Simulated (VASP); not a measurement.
VASP runs on ZnCu₂SnS₄ (space group I-4) share one base input (PBE GGA, plane waves, VASP's PBE PAW potentials (set 64)) and change the settings named in each case.

### POSCAR
```
ZnCu2SnS4
1
   -2.6385980000     2.6385980000     5.2780940000
    2.6385980000    -2.6385980000     5.2780940000
    2.6385980000     2.6385980000    -5.2780940000
Zn Cu Sn S
1 2 1 4
Direct
  0.7500000000   0.2500000000   0.5000000000
  0.0000000000   0.0000000000   0.0000000000
  0.2500000000   0.7500000000   0.5000000000
  0.5000000000   0.5000000000   0.0000000000
  0.3643200000   0.3712400000   0.4775800000
  0.6287600000   0.1063400000   0.9930800000
  0.8936600000   0.8867400000   0.5224200000
  0.1132600000   0.6356800000   0.0069200000
```

### KPOINTS
```
Automatic mesh
0
Gamma
5 5 5
0 0 0
```

### INCAR
```
# general
SYSTEM =ZnCu2SnS4
PREC   =Accurate
ENCUT  =300   # plane-wave cut-off (eV)
LREAL  =.FALSE.   # projection in real space or not
LASPH  =.TRUE.

# electronic loop
EDIFF  =1E-6
NELM   =100
ALGO   =Normal
LMAXMIX=4

# smearing
ISMEAR =-1   # Fermi-Dirac
SIGMA  =0.05

# functional
GGA    =PE

# ions
ISIF   =2

# output
LWAVE  =.FALSE.
LCHARG =.FALSE.
```

POTCAR, in this order: Zn Cu Sn_d S (PBE.64 set). Program: vasp_std.

```
change                                                                                                                                                                                      E(σ→0) (eV/atom)  pressure (GPa)  largest force (eV/Å)  −TS (eV)
------------------------------------------------------------------------------------------------------------------------------------------------------------------------------------------  ----------------  --------------  --------------------  --------
base run                                                                                                                                                                                             -4.0136            8.96                 0.349   -0.0001
GGA = PS                                                                                                                                                                                             -4.4548            4.80                 0.404   -0.0002
GGA_COMPAT = .FALSE., LNONCOLLINEAR = .TRUE., LSORBIT = .TRUE., MAGMOM = 0.0 0.0 0.0 0.0 0.0 0.0 0.0 0.0 0.0 0.0 0.0 0.0 0.0 0.0 0.0 0.0 0.0 0.0 0.0 0.0 0.0 0.0 0.0 0.0, program vasp_ncl           -4.0218            8.95                 0.347   -0.0001
KPOINTS 7×7×7 Γ-centred mesh                                                                                                                                                                         -4.0137            8.96                 0.351   -0.0001
```
 Energies of different potentials or functionals have different zeros.  Unless said otherwise, spin-orbit coupling is left out, though it shifts the bands of the heavy elements here. At 300 eV the pressure can carry a Pulay error.

Left out are runs that ran out of time, are held back, or changed the cell or the kind of run, fixed moments of cells without a moment, rows past the twelfth, gaps on odd meshes, pressures of charged cells and columns that move by less than the noise.

The structure comes from a computed database's ZnCu2SnS4 entry. The cell was not relaxed at this level, forces remain on its atoms, its lattice was scaled by up to 2.5 %.
